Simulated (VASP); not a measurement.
A convergence study with VASP on Bi (a7): a few settings are varied, all else stays as given below, so the limit is that of these other settings. The cell's lengths are 1 % over those of the tabulated start and one atom is moved, so it is off equilibrium.

```xyz
2
Lattice="4.2075 -2.2978 0.0000 4.2075 2.2978 0.0000 2.9527 0.0000 3.7768" Properties=species:S:1:pos:R:3 pbc="T T T"
Bi     2.6600     0.0000     0.8838
Bi     8.7682     0.0000     2.8930
```

Computed with PBE GGA, VASP's PBE PAW potentials (set 64) (plane waves; VASP). The last row used: LREAL = Auto, 600 eV cut-off, 8×8×8 Γ-centred mesh, first-order Methfessel-Paxton smearing of 0.10 eV, potentials Bi_d.

```tsv
setting	E (eV/atom)	pressure (GPa)	largest force (eV/Å)	plane waves
ENCUT = 300, LREAL = .FALSE., PREC = Normal	-3.8866	0.34	0.265	890
ENCUT = 400, LREAL = .FALSE., PREC = Normal	-3.8865	0.70	0.266	1350
ENCUT = 500, LREAL = .FALSE., PREC = Normal	-3.8866	0.74	0.265	1887
ENCUT = 600, LREAL = .FALSE., PREC = Normal	-3.8866	0.79	0.265	2462
ENCUT = 500, LREAL = .FALSE., PREC = Accurate	-3.8866	0.75	0.266	1887
ENCUT = 600, LREAL = .FALSE., PREC = Accurate	-3.8866	0.79	0.266	2462
ENCUT = 300, LREAL = Auto, PREC = Normal	-3.8852	0.37	0.267	890
ENCUT = 400, LREAL = Auto, PREC = Normal	-3.8864	0.67	0.265	1350
ENCUT = 500, LREAL = Auto, PREC = Normal	-3.8899	0.66	0.250	1887
ENCUT = 600, LREAL = Auto, PREC = Normal	-3.8895	0.75	0.265	2462
ENCUT = 300, LREAL = Auto, PREC = Accurate	-3.8873	0.32	0.264	890
ENCUT = 400, LREAL = Auto, PREC = Accurate	-3.8866	0.69	0.266	1350
ENCUT = 500, LREAL = Auto, PREC = Accurate	-3.8871	0.72	0.270	1887
ENCUT = 600, LREAL = Auto, PREC = Accurate	-3.8895	0.78	0.267	2462
```

Left out are rungs that failed or repeat a setting and relaxations that didn't move; long series are thinned to 24 rows.

The compound is Bi in the a7 structure. The cell was not relaxed at this level, it is distorted from the ideal structure.
